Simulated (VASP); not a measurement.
## TeO2 (space group P4_12_12): computed properties

Level of theory: PBEsol GGA, VASP's PBE PAW potentials (set 64) (plane waves; VASP 6.6.1).

- space group = P4_12_12 (92)
- cell = a = 4.814 Å, b = 4.814 Å, c = 7.441 Å, α = 90.00°, β = 90.00°, γ = 90.00°
- volume per atom = 14.37 Å³/atom
- band gap (over mesh and band path) = 2.83 eV
- smallest direct gap (over mesh and band path) = 2.95 eV
- density = 6.15 g/cm³

```
O2Te
1.0
    4.81428     0.00000     0.00000
    0.00000     4.81428     0.00000
    0.00000     0.00000     7.44055
Te O
4 8
Direct
  0.98292   0.98292   0.50000
  0.51708   0.48292   0.75000
  0.01708   0.01708   0.00000
  0.48292   0.51708   0.25000
  0.75030   0.85889   0.30658
  0.64111   0.25030   0.55658
  0.24970   0.14111   0.80658
  0.35889   0.74970   0.05658
  0.25030   0.64111   0.44342
  0.14111   0.24970   0.19342
  0.74970   0.35889   0.94342
  0.85889   0.75030   0.69342
```

Unless said otherwise, spin-orbit coupling is left out, though it shifts the bands of the heavy elements here.

The structure comes from a computed database's TeO2 entry (P4_12_12); how it stands against other phases isn't given here. It was relaxed first. Symmetry was kept, so distortions that lower it aren't found.
